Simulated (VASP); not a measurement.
Method: PBE GGA with D3 dispersion (Becke-Johnson damping), VASP's PBE PAW potentials (set 64) (plane waves; VASP).

VASP input:

### POSCAR
```
MoS2 on Al
1
    8.3605740000     0.0000000000     0.0000000000
   -4.1802870000     7.2404690000     0.0000000000
    0.0000000000     0.0000000000    28.0882060000
Al Mo S
36 7 14
Direct
  0.0000000000   0.0000000000   0.2730554247
  0.2217595661   0.1112507140   0.3559274995
  0.1120667179   0.2231975502   0.4373478891
  0.0000000000   0.0000000000   0.5180696066
  0.9996410893   0.3336506108   0.2736613009
  0.2224068226   0.4448066767   0.3560797692
  0.1116842811   0.5560194040   0.4373363793
  0.9986351991   0.3354020301   0.5202073588
  0.0004460559   0.6679261057   0.2735656598
  0.2223998541   0.7775931774   0.3560797692
  0.1111308323   0.8879332821   0.4373478891
  0.0008129333   0.6696915821   0.5198480881
  0.3340095215   0.0003589107   0.2736613009
  0.5551265022   0.1103498064   0.3561773780
  0.4429236123   0.2204725325   0.4366678490
  0.3367668309   0.0013648009   0.5202073588
  0.3320738943   0.3325199502   0.2735656598
  0.5552243042   0.4448734978   0.3561773780
  0.4439805960   0.5556658771   0.4373363793
  0.3303084179   0.3311213512   0.5198480881
  0.3333330000   0.6666670000   0.2740811912
  0.5551933233   0.7776001459   0.3560797692
  0.4443341229   0.8883157189   0.4373363793
  0.3333330000   0.6666670000   0.5226151656
  0.6674800498   0.9995539441   0.2735656598
  0.8887492860   0.1105088521   0.3559274995
  0.7795274675   0.2224510798   0.4366678490
  0.6688786488   0.9991870667   0.5198480881
  0.6666670000   0.3333330000   0.2737552590
  0.8896501936   0.4447756958   0.3561773780
  0.7775489202   0.5570763877   0.4366678490
  0.6666670000   0.3333330000   0.5160558443
  0.6663493892   0.6659904785   0.2736613009
  0.8894911479   0.7782404339   0.3559274995
  0.7768024498   0.8888691677   0.4373478891
  0.6645979699   0.6632331691   0.5202073588
  0.2373228193   0.0467888399   0.6688023917
  0.3822228878   0.4764295035   0.6687679170
  0.5235704965   0.9057933842   0.6687679170
  0.6666670000   0.3333330000   0.6681237715
  0.8094660206   0.7626771807   0.6688023917
  0.9532111601   0.1905339794   0.6688023917
  0.0942066158   0.6177771122   0.6687679170
  0.1912479125   0.2383065498   0.7245604667
  0.1927966492   0.2382358507   0.6121148110
  0.3333330000   0.6666670000   0.7243621678
  0.3333330000   0.6666670000   0.6127983979
  0.4765860877   0.0966595340   0.7242381361
  0.4725689760   0.0929980335   0.6118268296
  0.6200734463   0.5234139123   0.7242381361
  0.6204290575   0.5274310240   0.6118268296
  0.7616934502   0.9529413627   0.7245604667
  0.7617641493   0.9545607985   0.6121148110
  0.9033404660   0.3799265537   0.7242381361
  0.9070019665   0.3795709425   0.6118268296
  0.0470586373   0.8087520875   0.7245604667
  0.0454392015   0.8072033508   0.6121148110
```

File KPOINTS:
```
Automatic mesh
0
Gamma
4 4 1
0 0 0
```

**INCAR**
```
# general
SYSTEM   =  MoS2 on Al
PREC     =  Normal
ENCUT    =  350   # plane-wave cut-off (eV)
LREAL    =  Auto   # projection in real space or not
LASPH    =  .True.
SYMPREC  =  1E-4

# electronic loop
EDIFF    =  1E-6   # SCF stop (eV)
NELM     =  100
NELMIN   =  4
ALGO     =  Normal   # blocked Davidson
LMAXMIX  =  4   # l cut-off of mixed one-centre charges

# smearing
ISMEAR   =  1
SIGMA    =  0.1

# functional
GGA      =  PE   # PBE
IVDW     =  12

# output
LWAVE    =  .False.
LCHARG   =  .False.
LORBIT   =  11   # lm-projected
LVHAR    =  .True.

# other
LDIPOL   =  .True.
IDIPOL   =  3
DIPOL    =  0.5 0.5 0.5
```

POTCAR, in this order: Al Mo S (PBE.64 set). Program: vasp_std. Read from the step before: WAVECAR.

Output

File OSZICAR:
```
       N       E                     dE             d eps       ncg     rms          rms(c)
DAV:   1    -0.280556217564E+03   -0.28056E+03   -0.62800E-02  1960   0.773E-01    0.608E-01
DAV:   2    -0.281857597165E+03   -0.13014E+01   -0.42318E+00  1952   0.594E+00    0.352E+00
DAV:   3    -0.280509078286E+03    0.13485E+01   -0.26796E+00  2000   0.498E+00    0.470E-01
DAV:   4    -0.280522092348E+03   -0.13014E-01   -0.20211E-01  1576   0.533E-01    0.219E-01
DAV:   5    -0.280521113174E+03    0.97917E-03   -0.15185E-02  1656   0.213E-01    0.152E-01
DAV:   6    -0.280520660567E+03    0.45261E-03   -0.22407E-03  1568   0.919E-02    0.753E-02
DAV:   7    -0.280520287787E+03    0.37278E-03   -0.71425E-04  1776   0.822E-02    0.213E-02
DAV:   8    -0.280520312850E+03   -0.25063E-04   -0.34196E-04  1416   0.355E-02    0.272E-02
DAV:   9    -0.280520312833E+03    0.17246E-07   -0.21942E-05  1688   0.802E-03    0.220E-02
DAV:  10    -0.280520310791E+03    0.20413E-05   -0.31252E-06  1080   0.435E-03    0.170E-02
DAV:  11    -0.280520307417E+03    0.33744E-05   -0.14040E-05  1360   0.956E-03    0.623E-03
DAV:  12    -0.280520307888E+03   -0.47113E-06   -0.31836E-06  1168   0.381E-03
   1 F= -.29974018E+03 E0= -.29973686E+03  d E =-.997334E-02
```

### OUTCAR
```
------------------------ aborting loop because EDIFF is reached ----------------------------------------
 Edisp (eV)  -19.21987
  FORCE on cell =-STRESS in cart. coord.  units (eV):
  Direction    XX          YY          ZZ          XY          YZ          ZX
  --------------------------------------------------------------------------------------
  Total       2.55697     2.55697    -1.52999     0.00000     0.00000     0.00000
  in kB       2.40941     2.40941    -1.44169     0.00000     0.00000     0.00000
  external pressure =        1.13 kB  Pullay stress =        0.00 kB
  volume of cell :     1700.30
      direct lattice vectors                 reciprocal lattice vectors
     8.360574000  0.000000000  0.000000000     0.119609012  0.069056300  0.000000000
    -4.180287000  7.240469000  0.000000000     0.000000000  0.138112600  0.000000000
     0.000000000  0.000000000 28.088206000     0.000000000  0.000000000  0.035602131
 POSITION                                       TOTAL-FORCE (eV/Angst)
 -----------------------------------------------------------------------------------
      0.00000      0.00000      7.66964         0.000000      0.000000      0.018883
      1.38898      0.80551      9.99736         0.008891      0.000715      0.008099
      0.00391      1.61605     12.28432        -0.005685      0.000985     -0.013995
      0.00000      0.00000     14.55165         0.000000      0.000000      0.012346
      6.96282      2.41579      7.68665         0.007454      0.005223      0.007293
      0.00003      3.22061     10.00164        -0.002742      0.002645      0.012380
     -1.39058      4.02584     12.28399        -0.001385      0.001541      0.006712
      6.94709      2.42847     14.61169        -0.003003     -0.002756     -0.000954
     -2.78839      4.83610      7.68397         0.008462     -0.003288      0.007379
     -1.39117      5.63014     10.00164         0.003662      0.001052      0.012380
     -2.78270      6.42905     12.28432         0.003696      0.004431     -0.013995
     -2.79271      4.84888     14.60160        -0.005911     -0.001597     -0.001065
      2.79101      0.00260      7.68665         0.000797     -0.009067      0.007293
      4.17988      0.79898     10.00438         0.005868      0.004523     -0.001254
      2.78146      1.59632     12.26522         0.002029      0.004539     -0.016799
      2.80986      0.00988     14.61169        -0.000886      0.003978     -0.000954
      1.38630      2.40760      7.68397        -0.001383      0.008972      0.007379
      2.78229      3.22109     10.00438         0.000983     -0.007344     -0.001254
      1.38909      4.02328     12.28399        -0.000642     -0.001970      0.006712
      1.37739      2.39747     14.60160         0.004339     -0.004320     -0.001065
     -0.00000      4.82698      7.69845         0.000000      0.000000     -0.019487
      1.39114      5.63019     10.00164        -0.000920     -0.003697      0.012380
      0.00147      6.43182     12.28399         0.002027      0.000429      0.006712
     -0.00000      4.82698     14.67932         0.000000      0.000000      0.005968
      1.40209      7.23724      7.68397        -0.007079     -0.005684      0.007379
      6.96850      0.80014      9.99736        -0.005065      0.007342      0.008099
      5.58739      1.61065     12.26522        -0.004945     -0.000512     -0.016799
      1.41532      7.23458     14.60160         0.001572      0.005917     -0.001065
      4.18029      2.41349      7.68929         0.000000      0.000000      0.005886
      5.57870      3.22038     10.00438        -0.006852      0.002820     -0.001254
      4.17202      4.03349     12.26522         0.002916     -0.004027     -0.016799
      4.18029      2.41349     14.49508         0.000000      0.000000      0.013939
      2.78703      4.82208      7.68665        -0.008250      0.003844      0.007293
      4.18339      5.63483      9.99736        -0.003826     -0.008057      0.008099
      2.77879      6.43583     12.28432         0.001990     -0.005416     -0.013995
      2.78392      4.80212     14.61169         0.003888     -0.001222     -0.000954
      1.78856      0.33877     18.78546        -0.002044      0.013007     -0.024990
      1.20399      3.44957     18.78449        -0.001147     -0.011277     -0.023380
      0.59087      6.55837     18.78449         0.010340      0.004645     -0.023380
      4.18029      2.41349     18.76640         0.000000      0.000000      0.016873
      3.57939      5.52214     18.78546         0.012286     -0.004733     -0.024990
      7.17291      1.37956     18.78546        -0.010242     -0.008273     -0.024990
     -1.79486      4.47300     18.78449        -0.009193      0.006632     -0.023380
      0.60275      1.72545     20.35160         0.004457     -0.000195      0.001026
      0.61600      1.72494     17.19321        -0.004555      0.002613      0.003534
     -0.00000      4.82698     20.34603         0.000000      0.000000      0.022205
     -0.00000      4.82698     17.21241         0.000000     -0.000000     -0.010306
      3.58047      0.69986     20.34255        -0.000366     -0.005655      0.005573
      3.56219      0.67335     17.18512         0.005822     -0.003290      0.008339
      2.99615      3.78976     20.34255        -0.004715      0.003144      0.005573
      2.98233      3.81885     17.18512        -0.005760     -0.003397      0.008339
      2.38463      6.89974     20.35160        -0.002060      0.003957      0.001026
      2.37845      6.91147     17.19321         0.000015     -0.005252      0.003534
      5.96424      2.75085     20.34255         0.005080      0.002511      0.005573
      5.99634      2.74827     17.18512        -0.000062      0.006686      0.008339
     -2.98738      5.85574     20.35160        -0.002397     -0.003762      0.001026
     -2.99444      5.84453     17.19321         0.004541      0.002639      0.003534
 -----------------------------------------------------------------------------------
    total drift:                                0.004491     -0.002395     -0.021573
  FREE ENERGIE OF THE ION-ELECTRON SYSTEM (eV)
  ---------------------------------------------------
  free  energy   TOTEN  =      -299.7401818344 eV

  energy  without entropy=     -299.7302084917  energy(sigma->0) =     -299.73685739

 total charge

# of ion       s       p       d       tot
------------------------------------------
    1        0.449   0.329   0.000   0.778
    2        0.427   0.368   0.000   0.795
    3        0.426   0.366   0.000   0.792
    4        0.453   0.334   0.000   0.787
    5        0.449   0.330   0.000   0.780
    6        0.427   0.368   0.000   0.795
    7        0.431   0.362   0.000   0.793
    8        0.445   0.331   0.000   0.775
    9        0.449   0.331   0.000   0.780
   10        0.427   0.368   0.000   0.795
   11        0.426   0.366   0.000   0.792
   12        0.446   0.330   0.000   0.776
   13        0.449   0.330   0.000   0.780
   14        0.427   0.369   0.000   0.795
   15        0.430   0.364   0.000   0.795
   16        0.445   0.331   0.000   0.775
   17        0.449   0.331   0.000   0.780
   18        0.427   0.369   0.000   0.795
   19        0.431   0.362   0.000   0.793
   20        0.446   0.330   0.000   0.776
   21        0.449   0.333   0.000   0.783
   22        0.427   0.368   0.000   0.795
   23        0.431   0.362   0.000   0.793
   24        0.427   0.338   0.000   0.765
   25        0.449   0.331   0.000   0.780
   26        0.427   0.368   0.000   0.795
...
```
(Selected blocks of OUTCAR.)

The cell is a stack of two materials on one in-plane lattice.
